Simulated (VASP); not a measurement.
# SiCl₄: constrained molecular dynamics

SiCl₄, molecule in box, 5 atoms in the cell. PBE, constrained or biased molecular dynamics; PAW potentials Cl, Si (PBE set).

Held coordinates: R 5 4.

## Input

INCAR:
```
SYSTEM = SiCl4
PREC = Normal
EDIFF = 1E-5
LREAL = .False.
ALGO = Normal
NELMIN = 4
ISYM = 0
LWAVE = .False.
LCHARG = .False.
IBRION = 0
ISIF = 2
TEBEG = 300
POTIM = 1.0
RANDOM_SEED = 70414 0 0
ENCUT = 260
ISMEAR = 0
SIGMA = 0.02
MDALGO = 2
SMASS = 0
LBLUEOUT = .True.
NSW = 40
```

KPOINTS:
```
k-points
0
Gamma
  1 1 1
```

ICONST:
```
R 5 4 0
R 5 2 7
A 4 5 2 7
M 5 4 2 7
P 5 4 5 2 7
W 5 4 2.43 9 14 7
cX 5 7
X 4 7
```

POSCAR:
```
SiCl4
1.0
    9.0000000000      0.0000000000      0.0000000000
    0.0000000000      9.5000000000      0.0000000000
    0.0000000000      0.0000000000      9.5000000000
Cl Si
4 1
Direct
    0.3684166600      0.4536473700      0.6704421000
    0.6593055500      0.3380368400      0.4931578900
    0.3406944500      0.3916157900      0.3295579000
    0.5375166600      0.6619631600      0.4430947400
    0.4764833300      0.4613210500      0.4840631600
```

Commands:
```
cat potpaw_PBE.64/Cl/POTCAR potpaw_PBE.64/Si/POTCAR > POTCAR
mpirun -np 1 vasp_gam > vasp.out
```

## Result

- Mean force dA/dxi (eV per unit): -0.19

The thermostat is set to 300 K; after its first fifth the run averages 303 K.

The constraints are off by 4.9e-06 at most, with SHAKETOL = 1e-05.

ICONST:
```
R 5 4 0
R 5 2 7
A 4 5 2 7
M 5 4 2 7
P 5 4 5 2 7
W 5 4 2.43 9 14 7
cX 5 7
X 4 7
```

REPORT:
```
MDALGO =   2
               SCALING =       0
                 CNEXP =     9.000   14.000
           EQUI_REGIME =      0
          SHAKEMAXITER =      1000
              SHAKETOL =   0.100000E-04
          SHAKETOLSOFT =   0.100000E-04
              SHAKESCA =    2.00000000
           RANDOM_SEED =             70414                0                0

   original number of atomic DOF:         12
   number of independent constraints:      1
   number of active DOF:                  11

========================================
         MD step No.       1
========================================

  Atomic velocities initialized by STEP_tb

  >Monit_coord
   mc> R          2.02151
   mc> A          1.91065
   mc> M          1.16710
   mc> P          0.99999
   mc> W          0.87577
   mc> cX         4.28835
   mc> X          0.53752

  SHAKE converged in   10 steps

  >Const_coord
   cc> R    2.02149   2.02149  0.400794E-05

  >Blue_moon
        lambda        |z|^(-1/2)    GkT           |z|^(-1/2)*(lambda+GkT)
   b_m> -0.332641E+01  0.395865E+01  0.869610E-15 -0.131681E+02

  >Energies
                    E_tot             E_pot             E_kin               EPS                ES
[... 57 lines left out ...]
   mc> M          1.23295
   mc> P          0.97041
   mc> W          0.87577
   mc> cX         4.27669
   mc> X          0.52921

  SHAKE converged in    7 steps

  >Const_coord
   cc> R    2.02149   2.02149  0.371134E-05

  >Blue_moon
        lambda        |z|^(-1/2)    GkT           |z|^(-1/2)*(lambda+GkT)
   b_m> -0.379756E+00  0.395865E+01  0.188627E-14 -0.150332E+01

  >Energies
                    E_tot             E_pot             E_kin               EPS                ES
   e_b>   -0.18781639E+02   -0.18894380E+02    0.10408144E+00    0.24265830E-03    0.85066944E-02

  >Temperature
               T_sim     T_inst
   tmprt>    300.000    219.601

  >Thermostat:
           s(n+1) sdot(n+1)      s(n)   sdot(n)        Qs
   s_b>   0.03272   0.00122   0.02991   0.00439   0.00300

           RANDOM_SEED =             70414               30                0
```

Limits: the run is only 0.04 ps long, so its averages are rough.

VASP 6.6.1 took 102 s on 1 core (Intel Xeon Platinum 8259CL @ 2.50GHz (Skylake/Cascade Lake)), a shared host.
